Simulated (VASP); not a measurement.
Level of theory: PBE GGA, VASP's PBE PAW potentials (set 64) (plane waves; VASP).

A VASP calculation is set up with these files.

### POSCAR
```
SiC
3.0654210
  0.0000000000   0.7071068254   0.7071068254
  0.7071068254   0.0000000000   0.7071068254
  0.7071068254   0.7071068254   0.0000000000
Si C
1 1
direct
  0.0000000000   0.0000000000   0.0000000000
  0.2500000000   0.2500000000   0.2500000000
```

KPOINTS:
```
Regular mesh
0
gamma
  8 8 8
0 0 0
```

### INCAR
```
SIGMA = 0.05
ALGO = Normal   # blocked Davidson
LREAL = .FALSE.
PREC = Accurate
LASPH = .TRUE.   # aspherical one-centre terms
ISMEAR = 0
GGA = PE
LCHARG = .FALSE.
ENCUT = 520
NELM = 100
LWAVE = .TRUE.
SYSTEM = SiC
EDIFF = 1E-6   # SCF stop (eV)
```

POTCAR, in this order: Si C (PBE.64 set). Program: vasp_std.

Output of the run:

File OUTCAR:
```
 ion  position               nearest neighbor table
   1  0.000  0.000  0.000-   2 1.88   2 1.88   2 1.88   2 1.88
   2  0.250  0.250  0.250-   1 1.88   1 1.88   1 1.88   1 1.88
  LATTYP: Found a face centered cubic cell.
 ALAT       =     4.3351602236
 Subroutine PRICEL returns:
 Original cell was already a primitive cell.
 Subroutine GETGRP returns: Found 24 space group operations
The static configuration has the point symmetry T_d .
The dynamic configuration has the point symmetry T_d .
 Subroutine INISYM returns: Found 24 space group operations
 Subroutine IBZKPT returns following result:
 Found     29 irreducible k-points:

 Following reciprocal coordinates:
            Coordinates               Weight
  0.000000  0.000000  0.000000      1.000000
  0.125000  0.000000  0.000000      8.000000
  0.250000  0.000000  0.000000      8.000000
  0.375000  0.000000  0.000000      8.000000
  0.500000  0.000000  0.000000      4.000000
  0.125000  0.125000  0.000000      6.000000
  0.250000  0.125000  0.000000     24.000000
  0.375000  0.125000  0.000000     24.000000
  0.500000  0.125000  0.000000     24.000000
...
```

**OSZICAR**
```
       N       E                     dE             d eps       ncg     rms          rms(c)
DAV:   1     0.388249896030E+01    0.38825E+01   -0.38491E+03   480   0.821E+02
DAV:   2    -0.165406721073E+02   -0.20423E+02   -0.19524E+02   640   0.104E+02
DAV:   3    -0.169454840152E+02   -0.40481E+00   -0.40481E+00   544   0.177E+01
DAV:   4    -0.169467347105E+02   -0.12507E-02   -0.12507E-02   728   0.102E+00
DAV:   5    -0.169467358228E+02   -0.11123E-05   -0.11123E-05   544   0.179E-02    0.898E+00
DAV:   6    -0.151130200182E+02    0.18337E+01   -0.76396E+00   488   0.158E+01    0.397E+00
DAV:   7    -0.150538901165E+02    0.59130E-01   -0.36474E-01   728   0.426E+00    0.181E+00
DAV:   8    -0.150460268119E+02    0.78633E-02   -0.19074E-02   472   0.127E+00    0.161E-01
DAV:   9    -0.150463177143E+02   -0.29090E-03   -0.75060E-04   712   0.240E-01    0.105E-01
DAV:  10    -0.150464257317E+02   -0.10802E-03   -0.20101E-04   632   0.114E-01    0.221E-02
DAV:  11    -0.150464265492E+02   -0.81750E-06   -0.39398E-05   576   0.391E-02    0.534E-03
DAV:  12    -0.150464267046E+02   -0.15538E-06   -0.15124E-06   432   0.955E-03
   1 F= -.15046427E+02 E0= -.15046427E+02  d E =-.240412E-12
```

### OUTCAR
```
------------------------ aborting loop because EDIFF is reached ----------------------------------------
  FORCE on cell =-STRESS in cart. coord.  units (eV):
  Direction    XX          YY          ZZ          XY          YZ          ZX
  --------------------------------------------------------------------------------------
  Total        0.8745766      0.8745766      0.8745766     -0.0000000      0.0000000     -0.0000000
  in kB       68.7943832     68.7943832     68.7943832     -0.0000000      0.0000000     -0.0000000
  external PRESSURE =      68.7943832 kB  Pullay stress =       0.0000000 kB
  volume of cell :       20.37
      direct lattice vectors                 reciprocal lattice vectors
     0.000000000  2.167580112  2.167580112    -0.230671982  0.230671982  0.230671982
     2.167580112  0.000000000  2.167580112     0.230671982 -0.230671982  0.230671982
     2.167580112  2.167580112  0.000000000     0.230671982  0.230671982 -0.230671982
  FREE ENERGIE OF THE ION-ELECTRON SYSTEM (eV)
  ---------------------------------------------------
  free  energy   TOTEN  =       -15.0464267046 eV

  energy  without entropy=      -15.0464267046  energy(sigma->0) =      -15.04642670
```
(Selected blocks of OUTCAR.)

The compound is SiC in the zinc blende structure. The cell was held fixed and is not at its PBE minimum: the positive external pressure shows that it is compressed.
